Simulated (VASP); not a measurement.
# Al2W (P6/mmm) in VASP: relaxation of cell and atoms with PBE

Aim: the relaxation of cell and atoms of Al2W with PBE.

Everything below comes from runs of VASP 6.6.1. Logs are shortened: lines on timing, memory, paths and dates and some standing lists are left out, and cuts for length are marked.

## (1) The cell of the first run

Symmetry: P6/mmm, No. 191, hexagonal system. The conventional cell has a = 4.755 Å, b = 4.755 Å, c = 5.396 Å, α = 90.00°, β = 90.00°, γ = 120.00°. Al (site symmetry 6/mmm) has 8 Al at 2.70 to 2.75 Å within 3.6 Å. Within 3.6 Å of Al (site symmetry -6m2) lie 2 W at 2.70 Å and 6 Al at 2.75 Å. Al (site symmetry 6/mmm) has 2 Al at 2.70 Å and 6 W at 2.75 Å within 3.6 Å. W (site symmetry -6m2) has 5 Al at 2.70 to 2.75 Å and 3 W at 2.75 Å within 3.6 Å.

The cell was generated, and may not be a known phase.

## (2) Relaxation of cell and atoms, PBE

File INCAR:

```
SYSTEM = Al2W
PREC     = Accurate       ! precision mode
ENCUT    = 500            ! plane-wave cutoff, eV
EDIFF    = 1E-7           ! SCF threshold, eV
ISMEAR   = 0              ! smearing method
SIGMA    = 0.1            ! smearing width, eV
LREAL    = .FALSE.        ! projectors in reciprocal space
LASPH    = .TRUE.         ! aspherical terms in the spheres
NELM     = 120            ! most SCF steps
ALGO     = Normal         ! electronic algorithm
ISIF     = 3              ! what is computed and relaxed
LWAVE    = .FALSE.        ! write WAVECAR
LCHARG   = .FALSE.        ! write CHGCAR
GGA      = PE             ! functional
IBRION   = 2              ! ionic algorithm
NSW      = 100            ! ionic steps
EDIFFG   = -0.01          ! ionic threshold
GGA_COMPAT= .FALSE.      
NELMIN   = 4
```

File KPOINTS:

```
Automatic mesh
0
G
  12 12 8
  0 0 0
```

File POSCAR:

```
Al2W
1.0
    4.7546247976      0.0000000000      0.0000000000
   -2.3773123988      4.1176258602      0.0000000000
    0.0000000000      0.0000000000      5.3959574768
Al W
4 2
Direct
    0.0000000000      0.0000000000      0.0000000000
    0.3333333333      0.6666666667      0.0000000000
    0.6666666667      0.3333333333      0.0000000000
    0.0000000000      0.0000000000      0.5000000000
    0.3333333333      0.6666666667      0.5000000000
    0.6666666667      0.3333333333      0.5000000000
```

Potentials or basis: VASP PAW PBE potentials, release 64 (Al, W_sv).

Run with:

```
> cat potpaw_PBE.64/Al/POTCAR potpaw_PBE.64/W_sv/POTCAR > POTCAR
> mpirun -np 1 vasp_std > vasp.out
```

OUTCAR:

```text
SYSTEM = Al2W
   PREC = Accurate
   ENCUT = 500
   EDIFF = 1E-7
   ISMEAR = 0
   LREAL = .FALSE.
   LASPH = .TRUE.
   NELM = 120
   ISIF = 3
   GGA = PE
   IBRION = 2
   NSW = 100
   EDIFFG = -0.01
   NELMIN = 4

 ion  position               nearest neighbor table
   1  0.000  0.000  0.000-   4 2.70   4 2.70   2 2.75   3 2.75   3 2.75   2 2.75   3 2.75   2 2.75

   2  0.333  0.667  0.000-   5 2.70   5 2.70   1 2.75   3 2.75   3 2.75   1 2.75   1 2.75   3 2.75

   3  0.667  0.333  0.000-   6 2.70   6 2.70   2 2.75   1 2.75   2 2.75   1 2.75   1 2.75   2 2.75

   4  0.000  0.000  0.500-   1 2.70   1 2.70   6 2.75   5 2.75   6 2.75   5 2.75   6 2.75   5 2.75

   5  0.333  0.667  0.500-   2 2.70   2 2.70   4 2.75   6 2.75   6 2.75   4 2.75   4 2.75   6 2.75

   6  0.667  0.333  0.500-   3 2.70   3 2.70   4 2.75   5 2.75   5 2.75   4 2.75   4 2.75   5 2.75

  LATTYP: Found a hexagonal cell.
 ALAT       =     4.7546247976
 C/A-ratio  =     1.1348860755

  Lattice vectors:

 A1 = (   4.7546247976,   0.0000000000,   0.0000000000)
 A2 = (  -2.3773123988,   4.1176258602,   0.0000000000)
 A3 = (   0.0000000000,   0.0000000000,   5.3959574768)

Analysis of symmetry for initial positions (statically):
=====================================================================
 Subroutine PRICEL returns:
 Original cell was already a primitive cell.

 Routine SETGRP: Setting up the symmetry group for a
 hexagonal supercell.

 Subroutine GETGRP returns: Found 24 space group operations
 (whereof 24 operations were pure point group operations)
 out of a pool of 24 trial point group operations.

The static configuration has the point symmetry D_6h.

Analysis of symmetry for dynamics (positions and initial velocities):
=====================================================================
 Subroutine PRICEL returns:
 Original cell was already a primitive cell.

 Routine SETGRP: Setting up the symmetry group for a
 hexagonal supercell.

 Subroutine GETGRP returns: Found 24 space group operations
 (whereof 24 operations were pure point group operations)
 out of a pool of 24 trial point group operations.

The dynamic configuration has the point symmetry D_6h.

 Subroutine INISYM returns: Found 24 space group operations
 (whereof 24 operations are pure point group operations),
 and found     1 'primitive' translations

----------------------------------------------------------------------------------------

                                     Primitive cell

  volume of cell :     105.6408

  direct lattice vectors                    reciprocal lattice vectors
     4.754624798  0.000000000  0.000000000     0.210321538  0.121429197  0.000000000
    -2.377312399  4.117625860  0.000000000     0.000000000  0.242858393  0.000000000
     0.000000000  0.000000000  5.395957477     0.000000000  0.000000000  0.185323922

  length of vectors
     4.754624798  4.754624798  5.395957477     0.242858393  0.242858393  0.185323922

  position of ions in fractional coordinates (direct lattice)
     0.000000000  0.000000000  0.000000000
     0.333333333  0.666666667  0.000000000
     0.666666667  0.333333333  0.000000000
     0.000000000  0.000000000  0.500000000
     0.333333333  0.666666667  0.500000000
     0.666666667  0.333333333  0.500000000

  ion indices of the primitive-cell ions
   primitive index   ion index
                 1           1
                 2           2
                 3           3
                 4           4
                 5           5
                 6           6

----------------------------------------------------------------------------------------

 KPOINTS: Automatic mesh

[... 79 lines left out ...]
   NUPDOWN=      -1.0000    fix difference up-down
   EMIN   =  10.00;   EMAX   =-10.00  energy-range for DOS
   EFERMI =   0.00;   METHOD = LEGACY
   ISMEAR =     0;   SIGMA  =   0.10  broadening in eV -4-tet -1-fermi 0-gaus
   EFERMI_NEDOS =   21; number of points for ismear=-14 and -15
   IALGO  =     38    algorithm
   IMIX   =      4    mixing-type and parameters
     AMIX     =   0.40;   BMIX     =  1.00
     AMIX_MAG =   1.60;   BMIX_MAG =  1.00
  volume/ion in A,a.u.               =      17.61       118.82
  Fermi-wavevector in a.u.,A,eV,Ry     =   1.184361  2.238119 19.085057  1.402712
  Thomas-Fermi vector in A             =   2.320577
   LORBIT       =      0    0 simple, 1 ext, 2 COOP (PROOUT), +10 PAW based schemes
   GGA     = PE    functional components
   LHFCALC =     F    Hartree Fock is set to
   AEXX    =    0.0000 exact exchange contribution
   IVDW    =     0    specifies the selected vdW correction
   LEPSILON=     F    determine dielectric tensor
   LRPA    =     F    only Hartree local field effects (RPA)
 conjugate gradient relaxation of ions
 non-spin polarized calculation
 Gauss-broadening in eV      SIGMA  =   0.10
  energy-cutoff  :      500.00
  volume of cell :      105.64
 maximum number of plane-waves:      2720
 NGX is ok and might be reduce to    36
   NGX = 17   NGY = 17   NGZ = 19

--------------------------------------- Ionic step        1  -------------------------------------------

 number of electron      39.9999995 magnetization

 Free energy of the ion-electron system (eV)
  ---------------------------------------------------
  ext. energy  EPLUGINS =         0.00000000
  ---------------------------------------------------
  free energy    TOTEN  =       -37.31268934 eV

  energy without entropy =      -37.29336543  energy(sigma->0) =      -37.30302738

------------------------ aborting loop because EDIFF is reached ----------------------------------------

  FORCE on cell =-STRESS in cart. coord.  units (eV):
  Direction    XX          YY          ZZ          XY          YZ          ZX
  --------------------------------------------------------------------------------------
  -------------------------------------------------------------------------------------
  Total       -0.0204971     -0.0204971     -0.0896913     -0.0000000      0.0000000      0.0000000
  in kB       -0.3108649     -0.3108649     -1.3602825     -0.0000000      0.0000000      0.0000000
  external PRESSURE =      -0.6606707 kB  Pullay stress =       0.0000000 kB

 VOLUME and BASIS-vectors are now :
 -----------------------------------------------------------------------------
  energy-cutoff  :      500.00
  volume of cell :      105.64
      direct lattice vectors                 reciprocal lattice vectors
     4.754624798  0.000000000  0.000000000     0.210321538  0.121429197  0.000000000
    -2.377312399  4.117625860  0.000000000     0.000000000  0.242858393  0.000000000
     0.000000000  0.000000000  5.395957477     0.000000000  0.000000000  0.185323922

 POSITION                                       TOTAL-FORCE (eV/Angst)
 -----------------------------------------------------------------------------------
      0.00000      0.00000      0.00000         0.000000      0.000000     -0.000000
     -0.00000      2.74508      0.00000        -0.000000      0.000000     -0.000000
      2.37731      1.37254      0.00000         0.000000      0.000000      0.000000
      0.00000      0.00000      2.69798         0.000000      0.000000     -0.000000
     -0.00000      2.74508      2.69798        -0.000000      0.000000      0.000000
      2.37731      1.37254      2.69798         0.000000      0.000000     -0.000000
 -----------------------------------------------------------------------------------
    total drift:                                0.000000     -0.000000     -0.000000

  FREE ENERGIE OF THE ION-ELECTRON SYSTEM (eV)
  ---------------------------------------------------
  free  energy   TOTEN  =       -37.3126893354 eV

  energy  without entropy=      -37.2933654263  energy(sigma->0) =      -37.30302738

--------------------------------------- Ionic step        2  -------------------------------------------

 number of electron      39.9999995 magnetization

 Free energy of the ion-electron system (eV)
  ---------------------------------------------------
  ext. energy  EPLUGINS =         0.00000000
  ---------------------------------------------------
  free energy    TOTEN  =       -37.31271033 eV

  energy without entropy =      -37.29349386  energy(sigma->0) =      -37.30310209

 E-fermi :   8.0304     XC(G=0): -10.9574

 val. band max:        8.0258254335   @ k =   0.1667  -0.0000   0.0000
 cond. band min:       8.0316624567   @ k =   0.1667   0.0833   0.3750
 fundamental gap:      0.0058370231
 Fermi energy:         8.0303622784

 k-point     1 :       0.0000    0.0000    0.0000
  band No.  band energies     occupation
      1     -65.8516      2.00000
      2     -65.7664      2.00000
      3     -30.2599      2.00000
      4     -30.2599      2.00000
      5     -30.1860      2.00000
      6     -30.0470      2.00000
[... 637 lines left out ...]
     23       9.3879      0.00000
     24       9.9475      0.00000

 [... further k-points ...]

------------------------ aborting loop because EDIFF is reached ----------------------------------------

  FORCE on cell =-STRESS in cart. coord.  units (eV):
  Direction    XX          YY          ZZ          XY          YZ          ZX
  --------------------------------------------------------------------------------------
  -------------------------------------------------------------------------------------
  Total        0.0379101      0.0379101      0.0268328      0.0000000      0.0000000      0.0000000
  in kB        0.5755596      0.5755596      0.4073811      0.0000000      0.0000000      0.0000000
  external PRESSURE =       0.5195001 kB  Pullay stress =       0.0000000 kB

 VOLUME and BASIS-vectors are now :
 -----------------------------------------------------------------------------
  energy-cutoff  :      500.00
  volume of cell :      105.53
      direct lattice vectors                 reciprocal lattice vectors
     4.753841208  0.000000000  0.000000000     0.210356206  0.121449212  0.000000000
    -2.376920604  4.116947251 -0.000000000     0.000000000  0.242898424  0.000000000
     0.000000000  0.000000000  5.392066142     0.000000000  0.000000000  0.185457666

 POSITION                                       TOTAL-FORCE (eV/Angst)
 -----------------------------------------------------------------------------------
      0.00000      0.00000      5.39207        -0.000000      0.000000      0.000000
     -0.00000      2.74463      5.39207        -0.000000     -0.000000     -0.000000
      2.37692      1.37232     -0.00000        -0.000000      0.000000      0.000000
      0.00000      0.00000      2.69603        -0.000000      0.000000      0.000000
     -0.00000      2.74463      2.69603        -0.000000      0.000000     -0.000000
      2.37692      1.37232      2.69603         0.000000     -0.000000      0.000000
 -----------------------------------------------------------------------------------
    total drift:                                0.000000      0.000000     -0.000000

  FREE ENERGIE OF THE ION-ELECTRON SYSTEM (eV)
  ---------------------------------------------------
  free  energy   TOTEN  =       -37.3127103314 eV

  energy  without entropy=      -37.2934938564  energy(sigma->0) =      -37.30310209

 reached required accuracy - stopping structural energy minimisation
```

Run time: 4.5 min. Hardware: 1 thread of Oxide Virtual Turin-like, shared host; peak memory 0.33 GiB.

Results:

- Free energy: -37.3127 eV
- Relaxed volume: 17.59 Å³/atom
- Relaxed cell: a = 4.754 Å, b = 4.754 Å, c = 5.392 Å, α = 90.00°, β = 90.00°, γ = 120.00°
- Space group after relaxing (to 0.1 Å): P6/mmm (No. 191)
- Energy gained by relaxing: 0.0 meV/atom
- Ionic steps: 2
- Pressure after relaxing: 0.1 GPa
- Band gap on the k mesh: zero (bands 20 and 21 overlap by 1.32 eV)

Final structure:
```
Al W
1.0
     4.75384    0.00000    0.00000
    -2.37692    4.11695    0.00000
     0.00000    0.00000    5.39207
Al W
4 2
Direct
  0.00000 0.00000 0.00000
  0.33333 0.66667 0.00000
  0.66667 0.33333 0.00000
  0.00000 0.00000 0.50000
  0.33333 0.66667 0.50000
  0.66667 0.33333 0.50000
```

Caveat: spin-orbit coupling is left out, which moves the levels of the heavy elements.
